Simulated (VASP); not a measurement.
BN (wurtzite): the band gap from VASP (plane waves, PAW) at several levels of theory. Gaps are without spin-orbit coupling. Each level names its cell: its own relaxed one, PBE's or PBEsol's. A gap is the smallest over the k-mesh and a band path; hybrids may have named points in place of the path, and GW has the mesh alone. mBJ is a potential without an energy functional, so only the levels count.

```csv
level,band gap (eV)
LDA (own cell),4.91
PBE (own cell),5.21
PBEsol (own cell),4.95
RPBE (own cell),5.31
AM05 (own cell),4.97
PBE-D3(BJ) (own cell),5.18
PBE-D4 (own cell),5.19
optB88-vdW (own cell),5.39
rev-vdW-DF2 (own cell),5.19
revTPSS (own cell),5.06
SCAN (PBEsol cell),5.71
r2SCAN (own cell),5.72
r2SCAN+rVV10 (own cell),5.66
mBJ (TB09) (PBE cell),6.71
HSE06 (PBE cell),6.55
```

The cell of the LDA (own cell) run:

Space group P6₃mc (No. 186); a = 2.525 Å, b = 2.525 Å, c = 4.178 Å, α = 90.00°, β = 90.00°, γ = 120.00°

```json
[
 {"atom": "B", "site": "2b", "symmetry": "3m.", "x": "0.3333", "y": "0.6667", "z": "0.0003"},
 {"atom": "N", "site": "2b", "symmetry": "3m.", "x": "0.3333", "y": "0.6667", "z": "0.3747"}
]
```

Only levels that ran to the end are used. Left out are those held back, those with too coarse a band path, GW runs whose mesh misses a band edge, hybrids' fits of cells that aren't cubic and levels without matching references; a question may draw on a part of the rest.

The compound is BN in the wurtzite structure, a metastable high-pressure form.
